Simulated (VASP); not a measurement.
TlAgS2:

```
Ag S Tl
1.0
     4.13844    0.03663    0.00000
     0.03663    4.13844    0.00000
     0.00000    0.00000    6.00234
Ag S Tl
1 2 1
Direct
  0.00000 0.00000 0.00000
  0.00000 0.50000 0.24458
  0.50000 0.00000 0.75542
  0.50000 0.50000 0.50000
```

The cell was built by a generator and needn't be a form met in nature.

The cell isn't the ideal one: shear_xy strain +1.8%.

Base run:

| Quantity | Value |
| --- | --- |
| Program | VASP 6.6.1 |
| Functional | PBE |
| Potentials or basis | VASP PAW PBE potentials, release 64 (Ag, S, Tl_d) |
| Cutoff | 520 eV |
| k mesh | 6 × 6 × 4 |
| Occupations | fermi-dirac, width 0.02 eV |
| Spin | no spin polarisation |

Its results: band gap on the k mesh 0.04 eV, direct; pressure 1.5 GPa; largest force 0.163 eV/Å.

The run is repeated on the same cell with these changes: functional from PBE to r2SCAN; further incar settings from ALGO = Normal; EDIFF = 1e-07; NBANDS = 26 to ALGO = Normal; EDIFF = 1e-06; NBANDS = 26. What comes out?

Band gap on the k mesh 0.04 eV, direct; pressure -0.1 GPa; largest force 0.014 eV/Å.

Caveats: spin-orbit coupling is left out, which as a rule narrows the gap of such compounds by several tenths of an eV; the PAW data sets were made with another functional, which shifts forces and pressure a little (some runs).

A k mesh can miss the band edges.

Wall time of the runs with 4 atoms in the input: PBE single point, 68 s on one MPI rank of Intel Xeon Platinum 8488C (Sapphire Rapids); r2SCAN single point, 3.1 min on one MPI rank of Intel Xeon Platinum 8559C (Emerald Rapids). Launch command: `mpirun -np 1 vasp_std > vasp.out`. This isn't a like-for-like benchmark. The hosts were shared with other jobs, which can slow a run.
